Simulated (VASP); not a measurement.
A run of VASP 6.6.1 is set up as follows.

INCAR

```
SYSTEM = BBr2
ALGO = Fast ; EDIFF = 1E-6
EDIFFG = -0.01 ; ENCUT = 600
GGA = PE ; IBRION = 2
ISIF = 3 ; ISMEAR = 0
LASPH = .TRUE. ; LCHARG = .FALSE.
LREAL = .FALSE. ; LWAVE = .FALSE.
NELM = 80 ; NSW = 40
PREC = Accurate ; SIGMA = 0.05
```

Contents of KPOINTS:

```
k-points
0
G
  8 8 8
  0 0 0
```

The input POSCAR:

```
BBr2
1.0
   -2.3414526100      2.3414526100      2.9594097800
    2.3414526100     -2.3414526100      2.9594097800
    2.3414526100      2.3414526100     -2.9594097800
B Br
1 2
Direct
    0.0000000000      0.0000000000      0.0000000000
    0.7500000000      0.2500000000      0.5000000000
    0.2500000000      0.7500000000      0.5000000000
```

Potentials or basis: VASP PAW PBE potentials, release 64 (B, Br).

Run with:

```console
$ cat potpaw_PBE.64/B/POTCAR potpaw_PBE.64/Br/POTCAR > POTCAR
$ mpirun -np 1 vasp_std > vasp.out
```

Problem. Estimate the band gap on the k mesh.

Solution. None (metal or under the smearing width).

Problem. Predict the relaxed volume.

Solution. 25.49 Å³/atom.

Problem. Estimate the relaxed cell.

Solution. a = 4.638 Å, b = 4.638 Å, c = 4.638 Å, α = 111.77°, β = 111.77°, γ = 104.96°.

Problem. Predict the space group after relaxing (to 0.05 Å).

Solution. I4/mmm (No. 139).

The path:
```tsv
step	energy change (eV)	largest force (eV/Å)	pressure (GPa)	volume (Å³)
1	0.0000	0.0000	3.47	64.90
2	-0.0900	0.0000	1.15	69.39
3	-0.1344	0.0000	-0.92	75.30
4	-0.2239	0.0000	-0.62	76.75
5	-0.2447	0.0000	-0.45	77.45
6	-0.2452	0.0000	-0.40	77.58
7	-0.2452	0.0000	-0.42	77.54
8	-0.2466	0.0000	-0.03	76.46
9	-0.2466	0.0000	-0.04	76.45
10	-0.2466	0.0000	-0.01	76.46
```

Caveat: the volume moved by over 15 % at a fixed basis, so the end points are rough; an odd number of electrons without spin polarisation forces a metal; a magnetic or distorted state may lie lower.

The PBE cell relaxation behind this (3 atoms in its input) needed 2.4 min (wall time) on one MPI rank of Intel Xeon 6975P-C (Granite Rapids). The host was shared, so the time is rough.
